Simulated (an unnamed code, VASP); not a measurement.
# Two plane-wave programs on CsZnH3

Contents of INCAR:

```
SYSTEM = CsZnH3
ALGO = Fast
EDIFF = 1E-6
EDIFFG = -0.01
ENCUT = 600
GGA = PE
IBRION = 2
ISIF = 3
ISMEAR = 0
LASPH = .True.
LCHARG = .False.
LREAL = .False.
LWAVE = .False.
NELM = 100
NSW = 100
PREC = Accurate
SIGMA = 0.1
```

The input KPOINTS:

```
k-points
0
Gamma
  10 10 10
  0 0 0
```

File POSCAR:

```
CsZnH3
1.0
    4.1158148928      0.0000000000      0.0000000000
    0.0000000000      4.1158148928      0.0000000000
    0.0000000000      0.0000000000      4.1158148928
Cs Zn H
1 1 3
Direct
    0.5000000000      0.5000000000      0.5000000000
    0.0000000000      0.0000000000      0.0000000000
    0.5000000000      0.0000000000      0.0000000000
    0.0000000000      0.5000000000      0.0000000000
    0.0000000000      0.0000000000      0.5000000000
```

Input for the unnamed code:

```yaml
crystal:
  lattice:
    - [4.1158148928, 0.0, 0.0]
    - [0.0, 4.1158148928, 0.0]
    - [0.0, 0.0, 4.1158148928]
  atoms:
    - { symbol: Cs, position: [0.5, 0.5, 0.5] }
    - { symbol: Zn, position: [0.0, 0.0, 0.0] }
    - { symbol: H, position: [0.5, 0.0, 0.0] }
    - { symbol: H, position: [0.0, 0.5, 0.0] }
    - { symbol: H, position: [0.0, 0.0, 0.5] }
basis:
  ecutwfc: 420
kpoints:
  mp_grid: { grid: [10, 10, 10] }
hamiltonian:
  xc: pbe
scf:
  occupations: { method: gaussian, width: 0.1 }
output:
  forces: true
  stress: true
  eigenvalues: true
  write_density: true
  write_potential: true
  elf: true
  volumetric_format: npy
relax:
  adjacent_minimum: "off"
  f_tol: 0.01
  max_steps: 80
  cell: { stress_tol: 0.05 }
```

Alike in both runs: task relaxation of cell and atoms; functional PBE; k mesh 10 × 10 × 10; occupations gaussian, width 0.1 eV; no spin polarisation.

|  | VASP | unnamed code |
| --- | --- | --- |
| version | VASP 6.6.1 | unnamed code |
| potentials or method | VASP PAW PBE potentials, release 64 (Cs_sv, Zn, H) | scalar-relativistic, plane waves, PAW |
| plane-wave cutoff (eV) | 600 | 420 |
| valence electrons in the cell | 24 | 24 |

```csv
,VASP,unnamed code,unnamed code less VASP
"gap on the k mesh at the Fermi level, each at its own relaxed structure (eV)",none,none,-
relaxed volume (Å³/atom),14.02,14.00,-0.026
relaxed cell length with the largest relative difference (Å),4.123,4.121,-0.0025
```

A gap of «none» marks a metal or a gap that the smearing closes.

The runs have no spin-orbit coupling, so splittings on Cs are missing.

Run times:

- unnamed code: 17 s of wall time on 1 thread of an Arm Neoverse V1, started by `dft run input.yaml --threads 1 --pin off --max-ram 2048MiB --backend cpu --events-out ev --progress --plain --runs-dir out`.

Each run was timed once on a shared host, so it is rough. The unnamed code's time covers its whole relaxation, of 3 steps. The unnamed code was a development build. These times show the scale of the cost.
